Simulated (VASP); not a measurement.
All values below come from LDA (Ceperley-Alder, Perdew-Zunger), VASP's LDA PAW potentials (set 64) (plane waves; VASP).

VASP input:

INCAR:
```
# general
SYSTEM              = ZnSe
PREC                = Accurate
ENCUT               = 500   # plane-wave cut-off (eV)
LREAL               = F
LASPH               = T

# electronic loop
EDIFF               = 1E-6
NELM                = 100
ALGO                = Normal
LMAXMIX             = 4   # l cut-off of mixed one-centre charges

# smearing
ISMEAR              = 0
SIGMA               = 0.05

# ions
IBRION              = 2   # conjugate gradients
NSW                 = 30   # most ionic steps
ISIF                = 3   # ions, shape and volume
EDIFFG              = -0.01   # ionic stop

# output
LWAVE               = F
LCHARG              = F

# other
LATTICE_CONSTRAINTS = .FALSE. .FALSE. .TRUE.
```

### POSCAR
```
ZnSe
1.0
  5.5062325919   0.0000000000   0.0000000000
  0.0000000000   3.9431013599   0.0000000000
  0.0000000000   0.0000000000   3.9700209043
Zn Se
2 2
Cartesian
  0.0027991991   0.0000000000   0.0000000000
  2.7559154950   1.9715506799   1.9850104522
  1.3737589489   0.0000000000   1.9850104522
  4.1268752449   1.9715506799   0.0000000000
```

KPOINTS:
```
Automatic mesh
0
Gamma
4 6 6
0 0 0
```

POTCAR, in this order: Zn Se (LDA.64 set). Program: vasp_std.

The resulting files:

**OUTCAR**
```
 ion  position               nearest neighbor table
   1  0.001  0.000  0.000-   4 2.41   4 2.41   3 2.41   3 2.41
   2  0.501  0.500  0.500-   3 2.41   3 2.41   4 2.41   4 2.41
   3  0.249  0.000  0.500-   2 2.41   2 2.41   1 2.41   1 2.41
   4  0.749  0.500  0.000-   1 2.41   1 2.41   2 2.41   2 2.41
  LATTYP: Found a simple orthorhombic cell.
 ALAT       =     3.9431013599
 B/A-ratio  =     1.0068269978
 C/A-ratio  =     1.3964217729
 Subroutine PRICEL returns following result:
  LATTYP: Found a body centered orthorhombic cell.
 ALAT       =     3.9431013599
 B/A-ratio  =     1.0068269978
 C/A-ratio  =     1.3964217729
 Subroutine GETGRP returns: Found  4 space group operations
The static configuration has the point symmetry C_2v.
The dynamic configuration has the point symmetry C_2v.
 Subroutine INISYM returns: Found  4 space group operations
 Subroutine IBZKPT returns following result:
 Found     48 irreducible k-points:

 Following reciprocal coordinates:
            Coordinates               Weight
  0.000000  0.000000  0.000000      1.000000
  0.250000  0.000000  0.000000      2.000000
  0.500000  0.000000  0.000000      1.000000
  0.000000  0.166667  0.000000      2.000000
  0.250000  0.166667  0.000000      4.000000
  0.500000  0.166667  0.000000      2.000000
  0.000000  0.333333  0.000000      2.000000
  0.250000  0.333333  0.000000      4.000000
  0.500000  0.333333  0.000000      2.000000
  0.000000  0.500000  0.000000      1.000000
  0.250000  0.500000  0.000000      2.000000
  0.500000  0.500000  0.000000      1.000000
  0.000000  0.000000  0.166667      2.000000
  0.250000  0.000000  0.166667      4.000000
  0.500000  0.000000  0.166667      2.000000
  0.000000  0.166667  0.166667      4.000000
  0.250000  0.166667  0.166667      8.000000
  0.500000  0.166667  0.166667      4.000000
  0.000000  0.333333  0.166667      4.000000
  0.250000  0.333333  0.166667      8.000000
  0.500000  0.333333  0.166667      4.000000
  0.000000  0.500000  0.166667      2.000000
  0.250000  0.500000  0.166667      4.000000
  0.500000  0.500000  0.166667      2.000000
  0.000000  0.000000  0.333333      2.000000
  0.250000  0.000000  0.333333      4.000000
  0.500000  0.000000  0.333333      2.000000
  0.000000  0.166667  0.333333      4.000000
  0.250000  0.166667  0.333333      8.000000
  0.500000  0.166667  0.333333      4.000000
  0.000000  0.333333  0.333333      4.000000
  0.250000  0.333333  0.333333      8.000000
  0.500000  0.333333  0.333333      4.000000
  0.000000  0.500000  0.333333      2.000000
  0.250000  0.500000  0.333333      4.000000
  0.500000  0.500000  0.333333      2.000000
  0.000000  0.000000  0.500000      1.000000
  0.250000  0.000000  0.500000      2.000000
  0.500000  0.000000  0.500000      1.000000
  0.000000  0.166667  0.500000      2.000000
   k-points           NKPTS =     48   k-points in BZ     NKDIM =     48   number of bands    NBANDS=     22
   number of dos      NEDOS =    301   number of ions     NIONS =      4
   total plane-waves  NPLWV =  36000
   dimension x,y,z NGX =    40 NGY =   30 NGZ =   30
   dimension x,y,z NGXF=    80 NGYF=   60 NGZF=   60
   ions per type =               2   2
   PREC   = accura    normal or accurate (medium, high low for compatibility)
   ISTART =      0    job   : 0-new  1-cont  2-samecut
   ICHARG =      2    charge: 1-file 2-atom 10-const
   ISPIN  =      1    spin polarized calculation?
   LNONCOLLINEAR =      F non collinear calculations
   LSORBIT =      F    spin-orbit coupling
...
```

OSZICAR:
```
       N       E                     dE             d eps       ncg     rms          rms(c)
DAV:   1     0.225790764758E+03    0.22579E+03   -0.17067E+04  2112   0.186E+03
DAV:   2     0.536716632954E+01   -0.22042E+03   -0.21531E+03  2196   0.365E+02
DAV:   3    -0.149831320924E+02   -0.20350E+02   -0.20254E+02  2532   0.113E+02
DAV:   4    -0.153602251995E+02   -0.37709E+00   -0.37681E+00  2346   0.156E+01
DAV:   5    -0.153635736238E+02   -0.33484E-02   -0.33481E-02  2540   0.142E+00    0.784E+00
DAV:   6    -0.147708086535E+02    0.59276E+00   -0.15742E+00  2786   0.372E+01    0.581E+00
DAV:   7    -0.147485798676E+02    0.22229E-01   -0.10429E+00  2202   0.653E+00    0.211E+00
DAV:   8    -0.147391789474E+02    0.94009E-02   -0.28768E-02  2740   0.235E+00    0.662E-01
DAV:   9    -0.147376244287E+02    0.15545E-02   -0.80572E-03  2850   0.152E+00    0.111E-01
DAV:  10    -0.147376228840E+02    0.15446E-05   -0.38047E-04  2624   0.312E-01    0.665E-02
DAV:  11    -0.147376390265E+02   -0.16142E-04   -0.92278E-05  3118   0.111E-01    0.923E-03
DAV:  12    -0.147376374814E+02    0.15450E-05   -0.21087E-05  2818   0.952E-02    0.349E-03
DAV:  13    -0.147376376356E+02   -0.15416E-06   -0.16933E-06  1430   0.216E-02
   1 F= -.14737638E+02 E0= -.14737638E+02  d E =-.147376E+02
       N       E                     dE             d eps       ncg     rms          rms(c)
DAV:   1    -0.147377777439E+02   -0.14026E-03   -0.51483E-03  2444   0.820E-01    0.872E-02
DAV:   2    -0.147376768569E+02    0.10089E-03   -0.68133E-04  2424   0.508E-01    0.371E-02
DAV:   3    -0.147376539062E+02    0.22951E-04   -0.33028E-05  2364   0.625E-02    0.183E-02
DAV:   4    -0.147376470614E+02    0.68448E-05   -0.11395E-05  2320   0.332E-02    0.404E-03
DAV:   5    -0.147376469942E+02    0.67130E-07   -0.29112E-06  1804   0.252E-02
   2 F= -.14737647E+02 E0= -.14737647E+02  d E =-.935865E-05
       N       E                     dE             d eps       ncg     rms          rms(c)
DAV:   1    -0.147376650993E+02   -0.18038E-04   -0.66304E-04  2424   0.291E-01    0.310E-02
DAV:   2    -0.147376523831E+02    0.12716E-04   -0.87169E-05  2436   0.180E-01    0.134E-02
DAV:   3    -0.147376493956E+02    0.29875E-05   -0.40465E-06  2016   0.222E-02    0.664E-03
DAV:   4    -0.147376485035E+02    0.89213E-06   -0.14931E-06  1178   0.117E-02
   3 F= -.14737649E+02 E0= -.14737649E+02  d E =-.108679E-04
```

OUTCAR:
```
------------------------ aborting loop because EDIFF is reached ----------------------------------------
  FORCE on cell =-STRESS in cart. coord.  units (eV):
  Direction    XX          YY          ZZ          XY          YZ          ZX
  --------------------------------------------------------------------------------------
  Total        0.4395369      0.3153338      0.0075416      0.0000000      0.0000000      0.0000000
  in kB        8.1727046      5.8632835      0.1402274      0.0000000      0.0000000      0.0000000
  external PRESSURE =       4.7254052 kB  Pullay stress =       0.0000000 kB
  volume of cell :       86.17
      direct lattice vectors                 reciprocal lattice vectors
     5.506232592  0.000000000  0.000000000     0.181612379  0.000000000  0.000000000
     0.000000000  3.943101360  0.000000000     0.000000000  0.253607480  0.000000000
     0.000000000  0.000000000  3.968694512     0.000000000  0.000000000  0.251972027
  FREE ENERGIE OF THE ION-ELECTRON SYSTEM (eV)
  ---------------------------------------------------
  free  energy   TOTEN  =       -14.7376485035 eV

  energy  without entropy=      -14.7376485035  energy(sigma->0) =      -14.73764850

 reached required accuracy - stopping structural energy minimisation
```
(Selected blocks of OUTCAR.)

CONTCAR:
```
ZnSe
   1.00000000000000
     5.5062325918999999    0.0000000000000000    0.0000000000000000
     0.0000000000000000    3.9431013599000000    0.0000000000000000
     0.0000000000000000    0.0000000000000000    3.9686945117830925
  Zn              Se
     2     2
Direct
     0.0005575906749234    0.0000000000000000    0.0000000000000000
     0.5005575906749233    0.5000000000000000    0.5000000000000000
     0.2494424093250766    0.0000000000000000    0.5000000000000000
     0.7494424093250767    0.5000000000000000    0.0000000000000000
```

The compound is ZnSe in the zinc blende structure. This is a bulk cell, without vacuum, strained like a (110) film: x and y lie in the plane and are held at -1 % and +0 %, and z is free. The strains are counted from a reference cell that wasn't exactly cubic, so against a cubic cell with the same y side, x is compressed by somewhat more than 1 %. Symmetry was kept, so distortions that lower it aren't found.
